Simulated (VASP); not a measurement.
Output of a VASP run:

### OSZICAR
```
       N       E                     dE             d eps       ncg     rms          rms(c)
DAV:   1     0.167307448118E+03    0.16731E+03   -0.12427E+04   578   0.171E+03
DAV:   2    -0.266951302085E+02   -0.19400E+03   -0.19101E+03   652   0.392E+02
DAV:   3    -0.466593596169E+02   -0.19964E+02   -0.19681E+02   726   0.122E+02
DAV:   4    -0.472603762303E+02   -0.60102E+00   -0.60052E+00   770   0.233E+01
DAV:   5    -0.472782428372E+02   -0.17867E-01   -0.17866E-01   920   0.365E+00    0.908E+00
DAV:   6    -0.441266010277E+02    0.31516E+01   -0.20907E+00   714   0.238E+01    0.710E+00
DAV:   7    -0.409923554388E+02    0.31342E+01   -0.89250E-01   657   0.694E+00    0.196E+00
DAV:   8    -0.422333990204E+02   -0.12410E+01   -0.10687E+00   606   0.834E+00    0.145E+00
DAV:   9    -0.419145590396E+02    0.31884E+00   -0.17650E-01   637   0.369E+00    0.709E-01
DAV:  10    -0.421152007937E+02   -0.20064E+00   -0.55799E-02   616   0.223E+00    0.457E-01
DAV:  11    -0.422238429802E+02   -0.10864E+00   -0.66938E-02   630   0.229E+00    0.660E-02
DAV:  12    -0.422244115700E+02   -0.56859E-03   -0.82835E-03   718   0.903E-01    0.166E-01
DAV:  13    -0.422272773163E+02   -0.28657E-02   -0.18442E-03   663   0.478E-01    0.633E-02
DAV:  14    -0.422269023508E+02    0.37497E-03   -0.45183E-04   626   0.209E-01    0.289E-02
DAV:  15    -0.422274258980E+02   -0.52355E-03   -0.48673E-04   610   0.269E-01    0.654E-02
DAV:  16    -0.422273792764E+02    0.46622E-04   -0.83876E-05   622   0.107E-01    0.261E-02
DAV:  17    -0.422274226847E+02   -0.43408E-04   -0.90787E-06   750   0.305E-02    0.964E-03
DAV:  18    -0.422274482416E+02   -0.25557E-04   -0.19785E-05   615   0.423E-02    0.101E-02
DAV:  19    -0.422274528674E+02   -0.46258E-05   -0.22290E-06   641   0.162E-02    0.483E-03
DAV:  20    -0.422274489363E+02    0.39311E-05   -0.63122E-07   470   0.820E-03    0.195E-03
DAV:  21    -0.422274501464E+02   -0.12101E-05   -0.79670E-08   312   0.265E-03    0.408E-04
DAV:  22    -0.422274509910E+02   -0.84459E-06   -0.25154E-08   312   0.185E-03
   1 F= -.42227451E+02 E0= -.42227451E+02  d E =-.422275E+02
```

OUTCAR:
```
------------------------ aborting loop because EDIFF is reached ----------------------------------------
  FORCE on cell =-STRESS in cart. coord.  units (eV):
  Direction    XX          YY          ZZ          XY          YZ          ZX
  --------------------------------------------------------------------------------------
  Total        0.0535819      0.0535819     -0.0108533      0.0000000      0.0000000      0.0000000
  in kB        1.1776469      1.1776471     -0.2385375      0.0000000      0.0000000      0.0000000
  external PRESSURE =       0.7055855 kB  Pullay stress =       0.0000000 kB
  volume of cell :       72.90
      direct lattice vectors                 reciprocal lattice vectors
     3.670723698  0.000000000  0.000000000     0.272425844  0.157285120  0.000000000
    -1.835361849  3.178940253  0.000000000     0.000000000  0.314570241  0.000000000
     0.000000000  0.000000000  6.247117008     0.000000000  0.000000000  0.160073839
 POSITION                                       TOTAL-FORCE (eV/Angst)
 -----------------------------------------------------------------------------------
      0.00000      0.00000      0.00000         0.000000      0.000000      0.000000
     -0.00000      2.11929      1.46264        -0.000000      0.000000     -0.008439
      1.83536      1.05965      4.78448         0.000000     -0.000000      0.008439
 -----------------------------------------------------------------------------------
    total drift:                                0.000000      0.000000      0.000000
  FREE ENERGIE OF THE ION-ELECTRON SYSTEM (eV)
  ---------------------------------------------------
  free  energy   TOTEN  =       -42.2274509910 eV

  energy  without entropy=      -42.2274509910  energy(sigma->0) =      -42.22745099

 reached required accuracy - stopping structural energy minimisation
```
(Selected blocks of OUTCAR.)

**POSCAR**
```
SnS2
1
    3.6707236977     0.0000000000     0.0000000000
   -1.8353618488     3.1789402531     0.0000000000
   -0.0000000000    -0.0000000000     6.2471170082
Sn S
1 2
Direct
  0.0000000000   0.0000000000   0.0000000000
  0.3333330000   0.6666670000   0.2341300318
  0.6666670000   0.3333330000   0.7658699682
```

Problem. Reconstruct the remaining input files.

Solution. One answer among several that fit: the input of the run itself, r2SCAN meta-GGA, plane waves, VASP's PBE PAW potentials (set 64).

File KPOINTS:
```
Automatic mesh
0
G
  6 6 3
0 0 0
```

### INCAR
```
! general
SYSTEM  = SnS2
PREC    = Accurate
ENCUT   = 480
LREAL   = .FALSE.
LASPH   = .TRUE.

! electronic loop
EDIFF   = 1E-6
NELM    = 100
ALGO    = Normal
LMAXMIX = 4
LMIXTAU = .TRUE.

! smearing
ISMEAR  = 0
SIGMA   = 0.05

! functional
METAGGA = R2SCAN

! ions
IBRION  = 2
NSW     = 60
ISIF    = 3
EDIFFG  = -0.02

! output
LWAVE   = .FALSE.
LCHARG  = .FALSE.
```

POTCAR, in this order: Sn_d S (PBE.64 set). Program: vasp_std.

The compound is SnS2 in the 1T layered structure. It was relaxed first, which changed the volume by +7 %. The start is the result of an earlier pass.
